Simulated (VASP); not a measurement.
Method: PW91 GGA, VASP's PBE PAW potentials (set 64) (plane waves; VASP).

The input files of a VASP run:

**POSCAR**
```
PbF2
4.2771940
  0.0000000000   0.7071067252   0.7071067252
  0.7071067252   0.0000000000   0.7071067252
  0.7071067252   0.7071067252   0.0000000000
Pb F
1 2
Cartesian
  0.0000000000   0.0000000000   0.0000000000
  0.3535533626   0.3535533626   0.3535533626
  1.0606600878   1.0606600878   1.0606600878
```

### INCAR
```
SYSTEM = PbF2
PREC = Accurate
ENCUT = 520
EDIFF = 1E-7
NELM = 100
ALGO = Normal
LREAL = .FALSE.
LASPH = .TRUE.
ISMEAR = 0
SIGMA = 0.05
GGA = 91
LMAXMIX = 4
LWAVE = .FALSE.
LCHARG = .FALSE.
ISIF = 2
```

### KPOINTS
```
Automatic mesh
0
Gamma
7 7 7
0 0 0
```

POTCAR, in this order: Pb_d F (PBE.64 set). Program: vasp_std.

Output of the run:

**OSZICAR**
```
       N       E                     dE             d eps       ncg     rms          rms(c)
DAV:   1     0.301623727243E+03    0.30162E+03   -0.15137E+04   720   0.173E+03
DAV:   2     0.130378315129E+02   -0.28859E+03   -0.27601E+03   796   0.451E+02
DAV:   3    -0.157008000328E+02   -0.28739E+02   -0.28433E+02   874   0.158E+02
DAV:   4    -0.166218201524E+02   -0.92102E+00   -0.92006E+00   774   0.284E+01
DAV:   5    -0.166508941519E+02   -0.29074E-01   -0.29073E-01   850   0.531E+00    0.828E+00
DAV:   6    -0.144976352223E+02    0.21533E+01   -0.11548E+01   926   0.289E+01    0.286E+00
DAV:   7    -0.144821413478E+02    0.15494E-01   -0.53352E-01   736   0.491E+00    0.159E+00
DAV:   8    -0.144734790006E+02    0.86623E-02   -0.11194E-01   726   0.371E+00    0.445E-01
DAV:   9    -0.144721662396E+02    0.13128E-02   -0.21950E-02   800   0.108E+00    0.111E-01
DAV:  10    -0.144736974655E+02   -0.15312E-02   -0.34157E-03   724   0.748E-01    0.521E-02
DAV:  11    -0.144736233071E+02    0.74158E-04   -0.34188E-04   780   0.255E-01    0.250E-02
DAV:  12    -0.144736368893E+02   -0.13582E-04   -0.12818E-04   738   0.119E-01    0.129E-02
DAV:  13    -0.144736386123E+02   -0.17230E-05   -0.47712E-05   744   0.701E-02    0.928E-03
DAV:  14    -0.144736374878E+02    0.11244E-05   -0.71211E-06   796   0.204E-02    0.107E-03
DAV:  15    -0.144736375433E+02   -0.55437E-07   -0.20819E-07   698   0.383E-03
   1 F= -.14473638E+02 E0= -.14473638E+02  d E =-.106652E-14
```

### OUTCAR
```
------------------------ aborting loop because EDIFF is reached ----------------------------------------
  FORCE on cell =-STRESS in cart. coord.  units (eV):
  Direction    XX          YY          ZZ          XY          YZ          ZX
  --------------------------------------------------------------------------------------
  Total       -0.6949550     -0.6949550     -0.6949550      0.0000000      0.0000000      0.0000000
  in kB      -20.1235927    -20.1235927    -20.1235927      0.0000000      0.0000000      0.0000000
  external PRESSURE =     -20.1235927 kB  Pullay stress =       0.0000000 kB
  volume of cell :       55.33
      direct lattice vectors                 reciprocal lattice vectors
     0.000000000  3.024432642  3.024432642    -0.165320263  0.165320263  0.165320263
     3.024432642  0.000000000  3.024432642     0.165320263 -0.165320263  0.165320263
     3.024432642  3.024432642  0.000000000     0.165320263  0.165320263 -0.165320263
 POSITION                                       TOTAL-FORCE (eV/Angst)
 -----------------------------------------------------------------------------------
      0.00000      0.00000      0.00000         0.000000      0.000000      0.000000
      1.51222      1.51222      1.51222        -0.000000     -0.000000     -0.000000
      4.53665      4.53665      4.53665         0.000000      0.000000      0.000000
 -----------------------------------------------------------------------------------
    total drift:                                0.000000     -0.000000      0.000000
  FREE ENERGIE OF THE ION-ELECTRON SYSTEM (eV)
  ---------------------------------------------------
  free  energy   TOTEN  =       -14.4736375433 eV

  energy  without entropy=      -14.4736375433  energy(sigma->0) =      -14.47363754
```
(Selected blocks of OUTCAR.)

### OUTCAR
```
 val. band max:        1.1075395556   @ k =  -0.2857   0.4286   0.1429

 cond. band min:       5.5624280300   @ k =   0.4286   0.4286   0.0000


 Fermi energy:         1.3742426677

 k-point     1 :       0.0000    0.0000    0.0000
  band No.  band energies     occupation
      1     -19.4647      2.00000
      2     -18.9399      2.00000
      3     -13.2438      2.00000
      4     -13.2438      2.00000
      5     -13.2438      2.00000
      6     -13.2082      2.00000
      7     -13.2082      2.00000
      8      -3.4985      2.00000
      9      -0.9992      2.00000
     10      -0.9992      2.00000
     11      -0.9992      2.00000
     12      -0.5236      2.00000
     13      -0.5235      2.00000
     14      -0.5235      2.00000
     15       7.7978      0.00000
     16       7.7978      0.00000
     17       7.7978      0.00000
     18      11.6818      0.00000

 k-point     2 :       0.1429    0.0000    0.0000
  band No.  band energies     occupation
      1     -19.4320      2.00000
      2     -18.9695      2.00000
      3     -13.2379      2.00000
      4     -13.2379      2.00000
      5     -13.2116      2.00000
      6     -13.2077      2.00000
      7     -13.2077      2.00000
      8      -3.7492      2.00000
      9      -1.1373      2.00000
     10      -1.0318      2.00000
     11      -1.0318      2.00000
     12      -0.5547      2.00000
     13      -0.5547      2.00000
     14      -0.1049      2.00000
     15       7.1982      0.00000
     16       7.9401      0.00000
     17       7.9401      0.00000
     18      12.7186      0.00000

 k-point     3 :       0.2857    0.0000    0.0000
  band No.  band energies     occupation
      1     -19.3488      2.00000
      2     -19.0440      2.00000
      3     -13.2329      2.00000
      4     -13.2329      2.00000
      5     -13.1984      2.00000
      6     -13.1984      2.00000
      7     -13.1415      2.00000
      8      -4.1972      2.00000
      9      -1.3201      2.00000
...
```

Unless said otherwise, spin-orbit coupling is left out, though it shifts the bands of the heavy elements here.

The compound is PbF2 in the fluorite structure, the β form. This cell is one point of a volume scan, at 1.03 of the reference volume.
